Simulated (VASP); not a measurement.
VASP ran on this input.

**INCAR**
```
SYSTEM = Cs
PREC = Accurate
ENCUT = 400
EDIFF = 1E-6
NELM = 100
ALGO = Normal
LREAL = .FALSE.
LASPH = .TRUE.
ISMEAR = 1
SIGMA = 0.1
GGA = PE
LMAXMIX = 4
LWAVE = .FALSE.
LCHARG = .FALSE.
ISIF = 2
```

POSCAR:
```
Cs
1
   -3.0500000000     3.0500000000     3.0500000000
    3.0500000000    -3.0500000000     3.0500000000
    3.0500000000     3.0500000000    -3.0500000000
Cs
1
Direct
  0.0000000000   0.0000000000   0.0000000000
```

### KPOINTS
```
Automatic mesh
0
Monkhorst-Pack
7 6 3
0 0 0
```

POTCAR, in this order: Cs_sv (PBE.64 set). Program: vasp_std.

Problem. Does this input run properly? What does VASP do?

Solution. There is a fault: the mesh has unequal divisions along equivalent axes and breaks the lattice's symmetry. The run ends without an error. Against the sound run, the energy per atom (σ→0) falls by 0.020 eV/atom; the pressure decreases by 0.03 GPa.

### standard output
```
 POSCAR found type information on POSCAR Cs
 POSCAR found :  1 types and       1 ions
 Reading from existing POTCAR
 Reading from existing POTCAR
 LDA part: xc-table for (Slater+PW92), standard interpolation

 -----------------------------------------------------------------------------
|                                                                             |
|           W    W    AA    RRRRR   N    N  II  N    N   GGGG   !!!           |
|           W    W   A  A   R    R  NN   N  II  NN   N  G    G  !!!           |
|           W    W  A    A  R    R  N N  N  II  N N  N  G       !!!           |
|           W WW W  AAAAAA  RRRRR   N  N N  II  N  N N  G  GGG   !            |
|           WW  WW  A    A  R   R   N   NN  II  N   NN  G    G                |
|           W    W  A    A  R    R  N    N  II  N    N   GGGG   !!!           |
|                                                                             |
|     Your reciprocal lattice and k-lattice belong to different lattice       |
|     classes:                                                                |
|                                                                             |
|        The reciprocal lattice is face-centered cubic,                       |
|        whereas your k-lattice is triclinic.                                 |
|                                                                             |
|     Results are often still useful ...                                      |
|                                                                             |
 -----------------------------------------------------------------------------

 POSCAR, INCAR and KPOINTS ok, starting setup
 WAVECAR not read
 entering main loop
       N       E                     dE             d eps       ncg     rms          rms(c)
DAV:   1     0.507383642010E+02    0.50738E+02   -0.26192E+03   960   0.641E+02
DAV:   2     0.344002780178E+01   -0.47298E+02   -0.46897E+02  1248   0.116E+02
DAV:   3    -0.816091489720E+00   -0.42561E+01   -0.42537E+01  1000   0.428E+01
DAV:   4    -0.869135559279E+00   -0.53044E-01   -0.53041E-01  1768   0.576E+00
DAV:   5    -0.869187236212E+00   -0.51677E-04   -0.51677E-04  1240   0.106E-01    0.132E-01
DAV:   6    -0.869507370873E+00   -0.32013E-03   -0.15145E-03  1704   0.223E-01    0.887E-02
DAV:   7    -0.870324492738E+00   -0.81712E-03   -0.36053E-03  1216   0.356E-01    0.379E-02
DAV:   8    -0.870432742871E+00   -0.10825E-03   -0.14301E-04  1432   0.923E-02    0.411E-03
DAV:   9    -0.870434341194E+00   -0.15983E-05   -0.28503E-06  1680   0.102E-02    0.268E-03
DAV:  10    -0.870433660489E+00    0.68070E-06   -0.78012E-07  1328   0.492E-03
   1 F= -.87043366E+00 E0= -.87068248E+00  d E =0.746447E-03
```

File OUTCAR:
```
------------------------ aborting loop because EDIFF is reached ----------------------------------------
  FORCE on cell =-STRESS in cart. coord.  units (eV):
  Direction    XX          YY          ZZ          XY          YZ          ZX
  --------------------------------------------------------------------------------------
  Total        0.0186330      0.0186330      0.0186330      0.0000000     -0.0000000      0.0000000
  in kB        0.2630472      0.2630472      0.2630472      0.0000000     -0.0000000      0.0000000
  external PRESSURE =       0.2630472 kB  Pullay stress =       0.0000000 kB
  volume of cell :      113.49
      direct lattice vectors                 reciprocal lattice vectors
    -3.050000000  3.050000000  3.050000000     0.000000000  0.163934426  0.163934426
     3.050000000 -3.050000000  3.050000000     0.163934426  0.000000000  0.163934426
     3.050000000  3.050000000 -3.050000000     0.163934426  0.163934426  0.000000000
 POSITION                                       TOTAL-FORCE (eV/Angst)
 -----------------------------------------------------------------------------------
      0.00000      0.00000      0.00000         0.000000      0.000000      0.000000
 -----------------------------------------------------------------------------------
    total drift:                               -0.000000      0.000000      0.000000
  FREE ENERGIE OF THE ION-ELECTRON SYSTEM (eV)
  ---------------------------------------------------
  free  energy   TOTEN  =        -0.8704336605 eV

  energy  without entropy=       -0.8711801072  energy(sigma->0) =       -0.87068248
```
(Selected blocks of OUTCAR.)

To mend it, correct KPOINTS.
KPOINTS:
```
Automatic mesh
0
Gamma
7 7 7
0 0 0
```
The mended run (PBE GGA, plane waves, VASP's PBE PAW potentials (set 64)) converges, and its OSZICAR ends with
```
   1 F= -.85161794E+00 E0= -.85107040E+00  d E =-.164263E-02
```

The compound is Cs in the bcc structure. The cell was not relaxed at this level.
